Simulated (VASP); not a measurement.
VASP runs on MoS$_{2}$ (space group P6_3/mmc) share one base input (PBE GGA, plane waves, VASP's PBE PAW potentials (set 64)) and change the settings named in each case.

### KPOINTS
```
Automatic mesh
0
Gamma
  6 6 2
0 0 0
```

**POSCAR**
```
MoS2
1
    3.2102760000     0.0000000000     0.0000000000
   -1.6051380000     2.7801810000     0.0000000000
    0.0000000000     0.0000000000    13.2811810000
Mo S
2 4
Direct
  0.0000000000   0.0000000000   0.2500000000
  0.0000000000   0.0000000000   0.7500000000
  0.3333330000   0.6666670000   0.3677400000
  0.6666670000   0.3333330000   0.6322600000
  0.6666670000   0.3333330000   0.8677400000
  0.3333330000   0.6666670000   0.1322600000
```

INCAR:
```
! general
SYSTEM  = MoS2
PREC    = Accurate
ENCUT   = 300
LREAL   = .FALSE.   ! projection in real space or not
LASPH   = .TRUE.

! electronic loop
EDIFF   = 1E-6   ! SCF stop (eV)
NELM    = 100
ALGO    = Normal
LMAXMIX = 4   ! l cut-off of mixed one-centre charges

! smearing
ISMEAR  = 0
SIGMA   = 0.01   ! width (eV)

! functional
GGA     = PE   ! PBE

! ions
ISIF    = 2   ! forces and stress, cell fixed

! output
LWAVE   = .FALSE.
LCHARG  = .FALSE.
```

POTCAR, in this order: Mo_sv S (PBE.64 set). Program: vasp_std.

```json
[
 {"change": "base run", "E(σ→0) (eV/atom)": "-7.2754", "pressure (GPa)": "-2.21", "largest force (eV/Å)": "0.201"},
 {"change": "GGA removed, POTCAR Mo_sv S (LDA.64 set)", "E(σ→0) (eV/atom)": "-8.1088", "pressure (GPa)": "-8.69", "largest force (eV/Å)": "0.666"},
 {"change": "GGA_COMPAT = .FALSE., LNONCOLLINEAR = .TRUE., LSORBIT = .TRUE., MAGMOM = 0.0 0.0 0.0 0.0 0.0 0.0 0.0 0.0 0.0 0.0 0.0 0.0 0.0 0.0 0.0 0.0 0.0 0.0, program vasp_ncl", "E(σ→0) (eV/atom)": "-7.3082", "pressure (GPa)": "-2.20", "largest force (eV/Å)": "0.199"},
 {"change": "KPOINTS 3×3×1 Γ-centred mesh", "E(σ→0) (eV/atom)": "-7.2808", "pressure (GPa)": "-2.37", "largest force (eV/Å)": "0.367"},
 {"change": "LDAU = .TRUE., LDAUJ = 0 0, LDAUL = 2 -1, LDAUTYPE = 2, LDAUU = 5.0 0", "E(σ→0) (eV/atom)": "-5.2984", "pressure (GPa)": "0.66", "largest force (eV/Å)": "0.151"}
]
```
 Energies of different potentials or functionals have different zeros.  At 300 eV the pressure can carry a Pulay error.

Left out are runs that ran out of time, are held back, or changed the cell or the kind of run, fixed moments of cells without a moment, rows past the twelfth, gaps on odd meshes, pressures of charged cells and columns that move by less than the noise.

The structure comes from a computed database's MoS2 entry; how it stands against other phases isn't given here. The cell was not relaxed at this level, forces remain on its atoms, its lattice was scaled by up to 2.5 %.
